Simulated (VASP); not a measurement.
# AsRu (Fm-3m) in VASP: notebook, part 2 of 2

VASP 6.6.1. The steps go on from the part before.

**3. Single point, r2SCAN (15.99 Å³/atom)**

This run uses another cell than the first one, of 15.99 Å³/atom.

Input file POSCAR:

```
AsRu
1.0
    0.0000000000      2.5190830178      2.5190830178
    2.5190830178      0.0000000000      2.5190830178
    2.5190830178      2.5190830178      0.0000000000
Ru As
1 1
Direct
    0.5000000000      0.5000000000      0.5000000000
    0.0000000000      0.0000000000      0.0000000000
```

Input file INCAR.step1:

```
SYSTEM = AsRu
  ALGO = Normal
  EDIFF = 1E-5
  ENCUT = 550
  GGA = PE
  GGA_COMPAT = .False.
  ISMEAR = 0
  LASPH = .True.
  LCHARG = .False.
  LREAL = .False.
  LWAVE = .True.
  NBANDS = 16
  NELM = 120
  PREC = Accurate
  SIGMA = 0.05
```

Input file INCAR.step2:

```
SYSTEM = AsRu
  ALGO = Normal
  EDIFF = 1E-6
  ENCUT = 550
  GGA_COMPAT = .False.
  ISIF = 2
  ISMEAR = 0
  ISTART = 1
  LASPH = .True.
  LCHARG = .True.
  LELF = .True.
  LMIXTAU = .True.
  LREAL = .False.
  LVHAR = .True.
  LWAVE = .False.
  METAGGA = R2SCAN
  NBANDS = 16
  NELM = 120
  PREC = Accurate
  SIGMA = 0.05
```

Input file KPOINTS:

```
k-points
0
Gamma
  12 12 12
  0 0 0
```

Potentials or basis: VASP PAW PBE potentials, release 64 (Ru_pv, As).

On the command line:

```console
$ cat potpaw_PBE.64/Ru_pv/POTCAR potpaw_PBE.64/As/POTCAR > POTCAR
$ cp INCAR.step1 INCAR
$ mpirun -np 1 vasp_std > vasp.out
$ cp INCAR.step2 INCAR
$ mpirun -np 1 vasp_std > vasp.out
```

OUTCAR:

```text
SYSTEM = AsRu
   EDIFF = 1E-6
   ENCUT = 550
   ISIF = 2
   ISMEAR = 0
   ISTART = 1
   LASPH = .True.
   LREAL = .False.
   METAGGA = R2SCAN
   NELM = 120
   PREC = Accurate

 ion  position               nearest neighbor table
   1  0.500  0.500  0.500-   2 2.52   2 2.52   2 2.52   2 2.52   2 2.52   2 2.52
   2  0.000  0.000  0.000-   1 2.52   1 2.52   1 2.52   1 2.52   1 2.52   1 2.52

  LATTYP: Found a face centered cubic cell.
 ALAT       =     5.0381660356

  Lattice vectors:

 A1 = (   0.0000000000,   2.5190830178,   2.5190830178)
 A2 = (   2.5190830178,   0.0000000000,   2.5190830178)
 A3 = (   2.5190830178,   2.5190830178,   0.0000000000)

Analysis of symmetry for initial positions (statically):
=====================================================================
 Subroutine PRICEL returns:
 Original cell was already a primitive cell.

 Routine SETGRP: Setting up the symmetry group for a
 face centered cubic supercell.

 Subroutine GETGRP returns: Found 48 space group operations
 (whereof 48 operations were pure point group operations)
 out of a pool of 48 trial point group operations.

The static configuration has the point symmetry O_h .

Analysis of symmetry for dynamics (positions and initial velocities):
=====================================================================
 Subroutine PRICEL returns:
 Original cell was already a primitive cell.

 Routine SETGRP: Setting up the symmetry group for a
 face centered cubic supercell.

 Subroutine GETGRP returns: Found 48 space group operations
 (whereof 48 operations were pure point group operations)
 out of a pool of 48 trial point group operations.

The dynamic configuration has the point symmetry O_h .

 Subroutine INISYM returns: Found 48 space group operations
 (whereof 48 operations are pure point group operations),
 and found     1 'primitive' translations

----------------------------------------------------------------------------------------

                                     Primitive cell

[... 111 lines left out ...]
  volume/ion in A,a.u.               =      15.99       107.88
  Fermi-wavevector in a.u.,A,eV,Ry     =   1.376386  2.600992 25.775396  1.894438
  Thomas-Fermi vector in A             =   2.501635
   LORBIT       =      0    0 simple, 1 ext, 2 COOP (PROOUT), +10 PAW based schemes
   METAGGA = R2SCAN    functional components
   LHFCALC =     F    Hartree Fock is set to
   AEXX    =    0.0000 exact exchange contribution
   IVDW    =     0    specifies the selected vdW correction
   LEPSILON=     F    determine dielectric tensor
   LRPA    =     F    only Hartree local field effects (RPA)
 non-spin polarized calculation
 Gauss-broadening in eV      SIGMA  =   0.05
  energy-cutoff  :      550.00
  volume of cell :       31.97
 maximum number of plane-waves:       960
   NGX = 13   NGY = 13   NGZ = 13

 number of electron      19.0000004 magnetization

 Free energy of the ion-electron system (eV)
  ---------------------------------------------------
  ext. energy  EPLUGINS =         0.00000000
  ---------------------------------------------------
  free energy    TOTEN  =       -39.51827715 eV

  energy without entropy =      -39.51076206  energy(sigma->0) =      -39.51451961

 E-fermi :   9.1593     XC(G=0): -12.9128

 val. band max:        9.1568415123   @ k =  -0.4167   0.3333   0.1667
 cond. band min:       9.1606623444   @ k =   0.4167   0.0000   0.0000
 fundamental gap:      0.0038208321
 Fermi energy:         9.1592725630

 k-point     1 :       0.0000    0.0000    0.0000
  band No.  band energies     occupation
      1     -34.5158      2.00000
      2     -34.5158      2.00000
      3     -34.5158      2.00000
      4      -5.2090      2.00000
      5       6.6918      2.00000
      6       6.6918      2.00000
[... 433 lines left out ...]
      3     -34.5241      2.00000
      4      -2.6366      2.00000
      5       2.2692      2.00000
      6       4.3064      2.00000
[... 8 lines left out ...]
     15      19.2151      0.00000
     16      19.3240      0.00000

 [... further k-points ...]

------------------------ aborting loop because EDIFF is reached ----------------------------------------

  FORCE on cell =-STRESS in cart. coord.  units (eV):
  Direction    XX          YY          ZZ          XY          YZ          ZX
  --------------------------------------------------------------------------------------
  -------------------------------------------------------------------------------------
  Total        0.1290608      0.1290608      0.1290608     -0.0000000     -0.0000000      0.0000000
  in kB        6.4676646      6.4676646      6.4676646     -0.0000000     -0.0000000      0.0000000
  external PRESSURE =       6.4676646 kB  Pullay stress =       0.0000000 kB

 VOLUME and BASIS-vectors are now :
 -----------------------------------------------------------------------------
  energy-cutoff  :      550.00
  volume of cell :       31.97
      direct lattice vectors                 reciprocal lattice vectors
     0.000000000  2.519083018  2.519083018    -0.198484923  0.198484923  0.198484923
     2.519083018  0.000000000  2.519083018     0.198484923 -0.198484923  0.198484923
     2.519083018  2.519083018  0.000000000     0.198484923  0.198484923 -0.198484923

 POSITION                                       TOTAL-FORCE (eV/Angst)
 -----------------------------------------------------------------------------------
      2.51908      2.51908      2.51908         0.000000     -0.000000     -0.000000
      0.00000      0.00000      0.00000        -0.000000      0.000000      0.000000
 -----------------------------------------------------------------------------------
    total drift:                                0.000000      0.000000      0.000000

  FREE ENERGIE OF THE ION-ELECTRON SYSTEM (eV)
  ---------------------------------------------------
  free  energy   TOTEN  =       -39.5182771548 eV

  energy  without entropy=      -39.5107620650  energy(sigma->0) =      -39.51451961
```

OUTCAR.step1:

```text
SYSTEM = AsRu
   EDIFF = 1E-5
   ENCUT = 550
   GGA = PE
   ISMEAR = 0
   LASPH = .True.
   LREAL = .False.
[... 676 lines left out ...]
      2.51908      2.51908      2.51908        -0.000000     -0.000000      0.000000
      0.00000      0.00000      0.00000         0.000000      0.000000     -0.000000
 -----------------------------------------------------------------------------------
    total drift:                                0.000000      0.000000      0.000000

  FREE ENERGIE OF THE ION-ELECTRON SYSTEM (eV)
  ---------------------------------------------------
  free  energy   TOTEN  =       -13.2067604395 eV

  energy  without entropy=      -13.1990357099  energy(sigma->0) =      -13.20289807
```

OSZICAR.step1:

```text
N       E                     dE             d eps       ncg     rms          rms(c)
DAV:   1     0.140602253236E+03    0.14060E+03   -0.11414E+04  2304   0.120E+03
DAV:   2    -0.108063377135E+02   -0.15141E+03   -0.14683E+03  2800   0.325E+02
DAV:   3    -0.134228252585E+02   -0.26165E+01   -0.26017E+01  2760   0.438E+01
DAV:   4    -0.134378140823E+02   -0.14989E-01   -0.14984E-01  3264   0.325E+00
DAV:   5    -0.134379236469E+02   -0.10956E-03   -0.10956E-03  2800   0.227E-01    0.114E+01
DAV:   6    -0.132692248066E+02    0.16870E+00   -0.99993E-01  2456   0.107E+01    0.453E+00
DAV:   7    -0.132127468887E+02    0.56478E-01   -0.17415E-01  2360   0.474E+00    0.370E+00
DAV:   8    -0.132068208836E+02    0.59260E-02   -0.30726E-02  2896   0.151E+00    0.284E-01
DAV:   9    -0.132067991901E+02    0.21694E-04   -0.75939E-04  2816   0.168E-01    0.188E-01
DAV:  10    -0.132067638245E+02    0.35366E-04   -0.40369E-04  2880   0.166E-01    0.170E-02
DAV:  11    -0.132067604395E+02    0.33851E-05   -0.20468E-05  2504   0.499E-02
   1 F= -.13206760E+02 E0= -.13202898E+02  d E =-.772473E-02
```

Run time: 2.3 min. Hardware: 1 thread of Intel Xeon 8481C, shared host; peak memory 0.2 GiB.

What came out:

```
Free energy            : -39.5183 eV
Pressure               : 0.6 GPa
Band gap on the k mesh : zero (an odd number of electrons rules out a gap without spin polarisation)
```

Caveat: the PAW data sets were made with another functional, which shifts forces and pressure a little; an odd number of electrons without spin polarisation forces a metal; a magnetic or distorted state may lie lower.

**4. Single point, LDA**

Input file INCAR:

```
SYSTEM = AsRu
  ALGO = Normal
  EDIFF = 1E-6
  ENCUT = 500
  GGA_COMPAT = .False.
  ISIF = 2
  ISMEAR = 0
  LASPH = .True.
  LCHARG = .False.
  LREAL = .False.
  LWAVE = .False.
  NBANDS = 16
  NELM = 120
  PREC = Accurate
  SIGMA = 0.05
```

KPOINTS is that of step 3.

Input file POSCAR:

```
AsRu
1.0
    0.0000000000      2.5209143974      2.5209143974
    2.5209143974      0.0000000000      2.5209143974
    2.5209143974      2.5209143974      0.0000000000
Ru As
1 1
Direct
    0.5000000000      0.5000000000      0.5000000000
    0.0000000000      0.0000000000      0.0000000000
```

Potentials or basis: VASP PAW LDA potentials, release 64 (Ru_pv, As).

On the command line:

```console
$ cat potpaw_LDA.64/Ru_pv/POTCAR potpaw_LDA.64/As/POTCAR > POTCAR
$ mpirun -np 1 vasp_std > vasp.out
```

It took 29 s on 1 thread of Intel Xeon 8481C, shared host; peak memory 0.17 GiB.

It converged, with:

* Free energy: -15.3706 eV
* Pressure: -6.8 GPa
* Band gap on the k mesh: zero (an odd number of electrons rules out a gap without spin polarisation)

Levels at points of the mesh, in eV from the Fermi level:
| k point | band 6 | band 7 | band 8 | band 9 | band 10 | band 11 | band 12 | band 13 |
| --- | --- | --- | --- | --- | --- | --- | --- | --- |
| (0.00, 0.00, 0.00) | -2.35 | -2.35 | -2.14 | -2.14 | 0.69 | 0.69 | 0.69 | 6.30 |
| (0.50, 0.00, 0.00) | -4.68 | -4.68 | -0.89 | -0.89 | 0.09 | 4.33 | 5.83 | 5.83 |
| (0.50, 0.50, 0.00) | -3.70 | -1.73 | -1.73 | -1.46 | -0.41 | -0.41 | 0.96 | 3.83 |

Caveat: the cell stands under tension; an odd number of electrons without spin polarisation forces a metal; a magnetic or distorted state may lie lower.

**5. Single point, PBE (16.29 Å³/atom)**

This run uses another cell than the first one, of 16.29 Å³/atom.

Input file INCAR:

```
  PREC = Accurate
  ENCUT = 500
  EDIFF = 1E-6
  ISMEAR = 0
  SIGMA = 0.05
  LREAL = F
  LASPH = T
  NELM = 120
  ALGO = Normal
  ISIF = 2
  LWAVE = F
  LCHARG = T
  GGA = PE
  LELF = T
  LVHAR = T
  NBANDS = 16
  GGA_COMPAT = F
```

Input file KPOINTS:

```
regular mesh
0
Gamma
  8 8 8
```

Input file POSCAR:

```
AsRu
1.0
    0.0000000000      2.5348946460      2.5348946460
    2.5348946460      0.0000000000      2.5348946460
    2.5348946460      2.5348946460      0.0000000000
Ru As
1 1
Direct
    0.5000000000      0.5000000000      0.5000000000
    0.0000000000      0.0000000000      0.0000000000
```

Potentials or basis: VASP PAW PBE potentials, release 64 (Ru_pv, As).

On the command line:

```console
$ cat potpaw_PBE.64/Ru_pv/POTCAR potpaw_PBE.64/As/POTCAR > POTCAR
$ mpirun -np 1 vasp_std > vasp.out
```

OUTCAR:

```text
PREC = Accurate
   ENCUT = 500
   EDIFF = 1E-6
   ISMEAR = 0
   LREAL = F
   LASPH = T
   NELM = 120
   ISIF = 2
   GGA = PE

 ion  position               nearest neighbor table
   1  0.500  0.500  0.500-   2 2.53   2 2.53   2 2.53   2 2.53   2 2.53   2 2.53
   2  0.000  0.000  0.000-   1 2.53   1 2.53   1 2.53   1 2.53   1 2.53   1 2.53

  LATTYP: Found a face centered cubic cell.
 ALAT       =     5.0697892920

  Lattice vectors:

 A1 = (   0.0000000000,   2.5348946460,   2.5348946460)
 A2 = (   2.5348946460,   0.0000000000,   2.5348946460)
 A3 = (   2.5348946460,   2.5348946460,   0.0000000000)

Analysis of symmetry for initial positions (statically):
=====================================================================
 Subroutine PRICEL returns:
 Original cell was already a primitive cell.

 Routine SETGRP: Setting up the symmetry group for a
 face centered cubic supercell.

 Subroutine GETGRP returns: Found 48 space group operations
 (whereof 48 operations were pure point group operations)
 out of a pool of 48 trial point group operations.

The static configuration has the point symmetry O_h .

Analysis of symmetry for dynamics (positions and initial velocities):
=====================================================================
 Subroutine PRICEL returns:
 Original cell was already a primitive cell.

 Routine SETGRP: Setting up the symmetry group for a
 face centered cubic supercell.

 Subroutine GETGRP returns: Found 48 space group operations
 (whereof 48 operations were pure point group operations)
 out of a pool of 48 trial point group operations.

The dynamic configuration has the point symmetry O_h .

 Subroutine INISYM returns: Found 48 space group operations
 (whereof 48 operations are pure point group operations),
 and found     1 'primitive' translations

[... 111 lines left out ...]
   IALGO  =     38    algorithm
   IMIX   =      4    mixing-type and parameters
     AMIX     =   0.40;   BMIX     =  1.00
     AMIX_MAG =   1.60;   BMIX_MAG =  1.00
  volume/ion in A,a.u.               =      16.29       109.92
  Fermi-wavevector in a.u.,A,eV,Ry     =   1.367801  2.584768 25.454847  1.870878
  Thomas-Fermi vector in A             =   2.493821
   LORBIT       =      0    0 simple, 1 ext, 2 COOP (PROOUT), +10 PAW based schemes
   GGA     = PE    functional components
   LHFCALC =     F    Hartree Fock is set to
   AEXX    =    0.0000 exact exchange contribution
   IVDW    =     0    specifies the selected vdW correction
   LEPSILON=     F    determine dielectric tensor
   LRPA    =     F    only Hartree local field effects (RPA)
 non-spin polarized calculation
 Gauss-broadening in eV      SIGMA  =   0.05
  energy-cutoff  :      500.00
  volume of cell :       32.58
 maximum number of plane-waves:       869
 NGX is ok and might be reduce to    28
   NGX = 13   NGY = 13   NGZ = 13

 number of electron      19.0000003 magnetization

 Free energy of the ion-electron system (eV)
  ---------------------------------------------------
  ext. energy  EPLUGINS =         0.00000000
  ---------------------------------------------------
  free energy    TOTEN  =       -13.22253683 eV

  energy without entropy =      -13.21737139  energy(sigma->0) =      -13.21995411

 E-fermi :   9.0571     XC(G=0): -12.0748

 val. band max:        9.0302536750   @ k =   0.3750   0.1250   0.0000
 cond. band min:       9.0836584400   @ k =  -0.3750   0.3750   0.0000
 fundamental gap:      0.0534047650
 Fermi energy:         9.0570928959

 k-point     1 :       0.0000    0.0000    0.0000
  band No.  band energies     occupation
      1     -33.2826      2.00000
      2     -33.2826      2.00000
      3     -33.2826      2.00000
      4      -4.6431      2.00000
      5       6.7470      2.00000
      6       6.7470      2.00000
[... 433 lines left out ...]
      3     -33.2930      2.00000
      4      -2.2506      2.00000
      5       2.7952      2.00000
      6       4.4196      2.00000
[... 8 lines left out ...]
     15      19.6255      0.00000
     16      20.5722      0.00000

 [... further k-points ...]

------------------------ aborting loop because EDIFF is reached ----------------------------------------

  FORCE on cell =-STRESS in cart. coord.  units (eV):
  Direction    XX          YY          ZZ          XY          YZ          ZX
  --------------------------------------------------------------------------------------
  -------------------------------------------------------------------------------------
  Total        0.0333405      0.0333405      0.0333405     -0.0000000      0.0000000     -0.0000000
  in kB        1.6397332      1.6397332      1.6397332     -0.0000000      0.0000000     -0.0000000
  external PRESSURE =       1.6397332 kB  Pullay stress =       0.0000000 kB

 VOLUME and BASIS-vectors are now :
 -----------------------------------------------------------------------------
  energy-cutoff  :      500.00
  volume of cell :       32.58
      direct lattice vectors                 reciprocal lattice vectors
     0.000000000  2.534894646  2.534894646    -0.197246856  0.197246856  0.197246856
     2.534894646  0.000000000  2.534894646     0.197246856 -0.197246856  0.197246856
     2.534894646  2.534894646  0.000000000     0.197246856  0.197246856 -0.197246856

 POSITION                                       TOTAL-FORCE (eV/Angst)
 -----------------------------------------------------------------------------------
      2.53489      2.53489      2.53489         0.000000      0.000000      0.000000
      0.00000      0.00000      0.00000         0.000000      0.000000     -0.000000
 -----------------------------------------------------------------------------------
    total drift:                                0.000000      0.000000      0.000000

  FREE ENERGIE OF THE ION-ELECTRON SYSTEM (eV)
  ---------------------------------------------------
  free  energy   TOTEN  =       -13.2225368322 eV

  energy  without entropy=      -13.2173713932  energy(sigma->0) =      -13.21995411
```

OSZICAR:

```text
N       E                     dE             d eps       ncg     rms          rms(c)
DAV:   1     0.129305233967E+03    0.12931E+03   -0.10796E+04   928   0.111E+03
DAV:   2    -0.109927675258E+02   -0.14030E+03   -0.13644E+03  1048   0.310E+02
DAV:   3    -0.134403320234E+02   -0.24476E+01   -0.24271E+01  1152   0.414E+01
DAV:   4    -0.134558199090E+02   -0.15488E-01   -0.15486E-01  1232   0.313E+00
DAV:   5    -0.134559165702E+02   -0.96661E-04   -0.96654E-04  1160   0.205E-01    0.108E+01
DAV:   6    -0.132907270080E+02    0.16519E+00   -0.10408E+00   984   0.108E+01    0.431E+00
DAV:   7    -0.132280846220E+02    0.62642E-01   -0.18575E-01   952   0.478E+00    0.353E+00
DAV:   8    -0.132227955585E+02    0.52891E-02   -0.30429E-02  1144   0.140E+00    0.294E-01
DAV:   9    -0.132226438841E+02    0.15167E-03   -0.64969E-04  1144   0.159E-01    0.222E-01
DAV:  10    -0.132225417398E+02    0.10214E-03   -0.60109E-04  1128   0.169E-01    0.183E-02
DAV:  11    -0.132225397032E+02    0.20366E-05   -0.26104E-05  1128   0.494E-02    0.138E-02
DAV:  12    -0.132225372142E+02    0.24890E-05   -0.22239E-06  1144   0.124E-02    0.253E-03
DAV:  13    -0.132225368322E+02    0.38200E-06   -0.36773E-07   792   0.489E-03
   1 F= -.13222537E+02 E0= -.13219954E+02  d E =-.516544E-02
```

stdout:

```text
POSCAR found type information on POSCAR RuAs
 POSCAR found :  2 types and       2 ions
 scaLAPACK will be used
 LDA part: xc-table for (Slater+PW92), standard interpolation
 POSCAR, INCAR and KPOINTS ok, starting setup
 FFT: planning ... GRIDC
 FFT: planning ... GRID_SOFT
 FFT: planning ... GRID
 WAVECAR not read
 entering main loop
```

Wall time 22 s (1 thread of Intel Xeon 8481C, shared host); peak memory 0.16 GiB.

What came out:

* Free energy: -13.2225 eV
* Pressure: 0.2 GPa
* Band gap on the k mesh: zero (an odd number of electrons rules out a gap without spin polarisation)

Levels at points of the mesh, in eV from the Fermi level:
```
           k point  band 7  band 8  band 9  band 10  band 11  band 12
(0.00, 0.00, 0.00)   -2.31   -2.07   -2.07     0.67     0.67     0.67
(0.50, 0.00, 0.00)   -4.59   -0.89   -0.89     0.06     4.31     5.70
(0.50, 0.50, 0.00)   -1.72   -1.72   -1.41    -0.44    -0.44     0.94
```

Caveat: an odd number of electrons without spin polarisation forces a metal; a magnetic or distorted state may lie lower.

**6. The runs side by side**

| level | potentials or basis | cell | k mesh | cutoff (eV) | gap on the mesh (eV) | pressure (GPa) |
| --- | --- | --- | --- | --- | --- | --- |
| r2SCAN | VASP PAW PBE potentials, release 64 (Ru_pv, As) | a = 3.565 Å, angles 60.0°, 2 atoms | 12 × 12 × 12 | 550 | none | 0.3 |
| r2SCAN | VASP PAW PBE potentials, release 64 (Ru_pv, As) | a = 3.563 Å, angles 60.0°, 2 atoms | 12 × 12 × 12 | 550 | none | 0.6 |
| LDA | VASP PAW LDA potentials, release 64 (Ru_pv, As) | a = 3.565 Å, angles 60.0°, 2 atoms | 12 × 12 × 12 | 500 | none | -6.8 |
| PBE | VASP PAW PBE potentials, release 64 (Ru_pv, As) | a = 3.585 Å, angles 60.0°, 2 atoms | 8 × 8 × 8 | 500 | none | 0.2 |

Alike in all rows: task single point; no spin polarisation; smearing gaussian 0.05 eV.

Caveats: an odd number of electrons without spin polarisation forces a metal; a magnetic or distorted state may lie lower; the PAW data sets were made with another functional, which shifts forces and pressure a little (at least some runs); the cell stands under tension (at least some runs).

Total energies depend on the potentials used, so only differences within one code and one set of settings carry meaning.

The gap in the log of VASP goes by the Fermi energy; the results here count the filled bands.